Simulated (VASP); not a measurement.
The cell holds one BeSe (zinc blende) (110) slab, with vacuum along c, ions free to move until forces fall under 0.03 eV/Å, no reconstruction beyond this cell, dipole correction on. Ionisation potential and electron affinity count from the cell's own band edges, surface states included.

Consider the following.

```
BeSe
1.0
    5.18141     0.00000     0.00000
    0.00000     3.66381     0.00000
    0.00000     0.00000    26.11229
Be Se
6 6
Direct
  0.94327   0.00000   0.65873
  0.51622   0.50000   0.60819
  0.01447   0.00000   0.53414
  0.51447   0.50000   0.46586
  0.01622   0.00000   0.39181
  0.44327   0.50000   0.34127
  0.26489   0.00000   0.60513
  0.74884   0.50000   0.68051
  0.26229   0.00000   0.46411
  0.76229   0.50000   0.53589
  0.24884   0.00000   0.31949
  0.76489   0.50000   0.39487
```

Calculation: PBE GGA, VASP's PBE PAW potentials (set 64) (plane waves; VASP 6.6.1). Run with 400 eV cut-off, 4×6×1 Γ-centred mesh, Gaussian smearing of 0.050 eV, potentials Be Se.

Slab and bulk use different k-meshes, so the surface energy is good to a few per cent at best.

Problem. Predict its surface energy, ionisation potential, electron affinity.

Solution. 
| Item | Result |
|---|---|
| surface energy | 0.49 J/m² |
| ionisation potential | 5.95 eV |
| electron affinity | 3.53 eV |

The cell is a thin slab with vacuum, built from BeSe (zinc blende): (110) face.
